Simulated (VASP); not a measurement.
Calculation: LDA (Ceperley-Alder, Perdew-Zunger), VASP's LDA PAW potentials (set 64) (plane waves; VASP).

The input files of a VASP run:

### KPOINTS
```
Automatic mesh
0
Gamma
6 6 6
0 0 0
```

File POSCAR:
```
ZnSiP2
1.0
 -2.5273198375   2.5273198375   4.9408515150
  2.5273198375  -2.5273198375   4.9408515150
  2.5273198375   2.5273198375  -4.9408515150
Zn Si P
2 2 4
Cart
  0.0000000000   5.0546396750   0.0000000000
  0.0000000000   2.5273198375   2.4704257575
  2.5273198375   2.5273198375   0.0000000000
  2.5273198375   0.0000000000   2.4704257575
  1.2144789662   1.2636599188   6.1760643938
  1.2636599187  -1.2144789662   3.7056386363
  1.3128408713   1.2636599187   1.2352128788
  1.2636599188   3.7417988037  -1.2352128788
```

### INCAR
```
ENCUT = 500
NELM = 100   # most electronic steps
LMAXMIX = 4
ISMEAR = 0
NSW = 40   # most ionic steps
IBRION = 2
PREC = Accurate
ISIF = 3   # ions, shape and volume
LREAL = .FALSE.
SYSTEM = ZnSiP2
PSTRESS = 200   # kbar
SIGMA = 0.05   # width (eV)
LASPH = .TRUE.
EDIFFG = -0.02   # ionic stop
LWAVE = .FALSE.
EDIFF = 1E-6   # SCF stop (eV)
ALGO = Normal
LCHARG = .FALSE.
```

POTCAR, in this order: Zn Si P (LDA.64 set). Program: vasp_std.

Output

**OUTCAR**
```
 ion  position               nearest neighbor table
   1  0.000  0.000  0.000-   7 2.20   6 2.20   8 2.20   5 2.20
   2  0.750  0.250  0.500-   6 2.20   5 2.20   7 2.20   8 2.20
   3  0.500  0.500  0.000-   5 2.14   6 2.14   7 2.14   8 2.14
   4  0.250  0.750  0.500-   5 2.14   6 2.14   7 2.14   8 2.14
   5  0.875  0.865  0.490-   3 2.14   4 2.14   1 2.20   2 2.20
   6  0.135  0.625  0.010-   3 2.14   4 2.14   1 2.20   2 2.20
   7  0.375  0.385  0.510-   3 2.14   4 2.14   2 2.20   1 2.20
   8  0.615  0.125  0.990-   3 2.14   4 2.14   2 2.20   1 2.20
  LATTYP: Found a body centered tetragonal cell.
 ALAT       =     5.0546396750
 C/A-ratio  =     1.9549767472
 Subroutine PRICEL returns:
 Original cell was already a primitive cell.
 Subroutine GETGRP returns: Found  8 space group operations
The static configuration has the point symmetry S_4 .
 The point group associated with its full space group is D_2d.
The dynamic configuration has the point symmetry S_4 .
 Subroutine INISYM returns: Found  8 space group operations
 Subroutine IBZKPT returns following result:
 Found     30 irreducible k-points:

 Following reciprocal coordinates:
            Coordinates               Weight
  0.000000  0.000000  0.000000      1.000000
...
```

OSZICAR:
```
       N       E                     dE             d eps       ncg     rms          rms(c)
DAV:   1     0.342353910301E+03    0.34235E+03   -0.23196E+04  1860   0.178E+03
DAV:   2    -0.444002301793E+01   -0.34679E+03   -0.33803E+03  1888   0.384E+02
DAV:   3    -0.422361837050E+02   -0.37796E+02   -0.37168E+02  2191   0.125E+02
DAV:   4    -0.434816934801E+02   -0.12455E+01   -0.12400E+01  2238   0.227E+01
DAV:   5    -0.435105060012E+02   -0.28813E-01   -0.28799E-01  2240   0.359E+00    0.161E+01
DAV:   6    -0.414840064048E+02    0.20265E+01   -0.65556E+00  2472   0.781E+01    0.111E+01
DAV:   7    -0.413289194995E+02    0.15509E+00   -0.48980E+00  2148   0.186E+01    0.552E+00
DAV:   8    -0.412998528170E+02    0.29067E-01   -0.14615E-01  2323   0.234E+00    0.199E+00
DAV:   9    -0.412864531098E+02    0.13400E-01   -0.44347E-02  2401   0.324E+00    0.270E-01
DAV:  10    -0.412855113177E+02    0.94179E-03   -0.66142E-03  2890   0.106E+00    0.207E-01
DAV:  11    -0.412855496662E+02   -0.38349E-04   -0.94144E-04  2474   0.230E-01    0.673E-02
DAV:  12    -0.412855151688E+02    0.34497E-04   -0.12238E-04  2425   0.667E-02    0.377E-02
DAV:  13    -0.412855094382E+02    0.57305E-05   -0.14258E-04  2886   0.879E-02    0.253E-02
DAV:  14    -0.412855051507E+02    0.42875E-05   -0.34065E-05  2598   0.722E-02    0.188E-02
DAV:  15    -0.412855051032E+02    0.47518E-07   -0.21280E-06  1707   0.804E-03
   1 F= -.25527486E+02 E0= -.25527486E+02  d E =-.255275E+02
```

File OUTCAR:
```
------------------------ aborting loop because EDIFF is reached ----------------------------------------
  FORCE on cell =-STRESS in cart. coord.  units (eV):
  Direction    XX          YY          ZZ          XY          YZ          ZX
  --------------------------------------------------------------------------------------
  Total       15.7566928     15.7566928     15.7916803      0.0000000      0.0000000      0.0000000
  in kB      199.9831678    199.9831678    200.4272282      0.0000000      0.0000000      0.0000000
  external PRESSURE =       0.1311879 kB  Pullay stress =     200.0000000 kB
  volume of cell :      126.24
      direct lattice vectors                 reciprocal lattice vectors
    -2.527319837  2.527319837  4.940851515     0.000000000  0.197838039  0.101197131
     2.527319837 -2.527319837  4.940851515     0.197838039  0.000000000  0.101197131
     2.527319837  2.527319837 -4.940851515     0.197838039  0.197838039  0.000000000
 POSITION                                       TOTAL-FORCE (eV/Angst)
 -----------------------------------------------------------------------------------
      0.00000      0.00000      0.00000        -0.000000      0.000000     -0.000000
      0.00000      2.52732      2.47043        -0.000000      0.000000      0.000000
      0.00000      0.00000      4.94085        -0.000000      0.000000      0.000000
      2.52732      0.00000      2.47043        -0.000000     -0.000000      0.000000
      1.21448      1.26366      6.17606         0.001582      0.000000      0.000000
      1.26366     -1.21448      3.70564        -0.000000     -0.001582     -0.000000
      1.31284      1.26366      1.23521        -0.001582      0.000000     -0.000000
      1.26366      3.74180     -1.23521        -0.000000      0.001582      0.000000
 -----------------------------------------------------------------------------------
    total drift:                               -0.000004     -0.000004     -0.000005
  FREE ENERGIE OF THE ION-ELECTRON SYSTEM (eV)
  ---------------------------------------------------
  free  energy   TOTEN  =       -41.2855051032 eV

  energy  without entropy=      -41.2855051032  energy(sigma->0) =      -41.28550510
  enthalpy is  TOTEN    =       -25.5274861118 eV   P V=       15.7580189913

 reached required accuracy - stopping structural energy minimisation
```
(Selected blocks of OUTCAR.)

The compound is ZnSiP2 in the chalcopyrite structure. It was relaxed first under an external pressure of 20 GPa.
